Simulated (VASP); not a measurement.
OSZICAR of a VASP run on NaBr (rock salt):

### OSZICAR
```
       N       E                     dE             d eps       ncg     rms          rms(c)
DAV:   1     0.111790976979E+03    0.11179E+03   -0.43221E+03  3186   0.337E+02
DAV:   2     0.213527586636E+01   -0.10966E+03   -0.99366E+02  3238   0.143E+02
DAV:   3    -0.638926338212E+01   -0.85245E+01   -0.84076E+01  3899   0.366E+01
DAV:   4    -0.648633586317E+01   -0.97072E-01   -0.97016E-01  3667   0.391E+00
DAV:   5    -0.648683465437E+01   -0.49879E-03   -0.49877E-03  3780   0.291E-01    0.155E+00
DAV:   6    -0.638289893415E+01    0.10394E+00   -0.52553E-02  3867   0.110E+00    0.883E-01
DAV:   7    -0.637158768453E+01    0.11311E-01   -0.36768E-02  4217   0.689E-01    0.534E-01
DAV:   8    -0.637365019389E+01   -0.20625E-02   -0.51439E-03  3470   0.299E-01    0.203E-01
DAV:   9    -0.637345674125E+01    0.19345E-03   -0.26796E-04  3663   0.709E-02    0.650E-02
DAV:  10    -0.637346509783E+01   -0.83566E-05   -0.31435E-05  3811   0.224E-02    0.418E-03
DAV:  11    -0.637346604971E+01   -0.95188E-06   -0.75283E-07  3737   0.312E-03    0.240E-03
DAV:  12    -0.637346621815E+01   -0.16845E-06   -0.72557E-08  3658   0.139E-03    0.931E-04
DAV:  13    -0.637346622956E+01   -0.11410E-07   -0.52241E-09  2373   0.303E-04
   1 F= -.63734662E+01 E0= -.63734662E+01  d E =-.508844E-44
 imaginary and real dielectric function
```

Question: Which electronic solver shows in the log?

Answer: It is blocked Davidson (ALGO = Normal, or the opening steps of other solvers). The INCAR had ALGO = Normal.

Question: Can the final energy be trusted as converged?

Answer: The run converged. It stopped with EDIFF = 1E-7, NELM = 100 (PBEsol GGA, plane waves, VASP's PBE PAW potentials (set 64)).

The compound is NaBr in the rock salt structure. It was relaxed first.
